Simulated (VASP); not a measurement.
CdTe in a cinnabar-type polymorph (space group P3_121), not the zinc-blende ground state: the formation energy from VASP (plane waves, PAW) at several levels of theory. The references are the elements' solids at the same level; no temperature or zero-point terms are added. Spin-orbit coupling is left out.

```tsv
level	formation energy (eV/atom)
PBEsol	-0.298
r2SCAN	-0.468
```

The cell of the PBEsol run:

```
CELL_PARAMETERS angstrom
      4.52139     0.00000     0.00000
     -2.26069     3.91564     0.00000
      0.00000     0.00000    10.24059
ATOMIC_POSITIONS crystal
  Cd 0.00000 0.49375 0.66667
  Cd 0.50625 0.50625 0.00000
  Cd 0.49375 0.00000 0.33333
  Te 0.00000 0.49703 0.16667
  Te 0.50297 0.50297 0.50000
  Te 0.49703 0.00000 0.83333
```

Only levels that ran to the end are used. Left out are those held back, those with too coarse a band path, GW runs whose mesh misses a band edge, hybrids' fits of cells that aren't cubic and levels without matching references; a question may draw on a part of the rest.
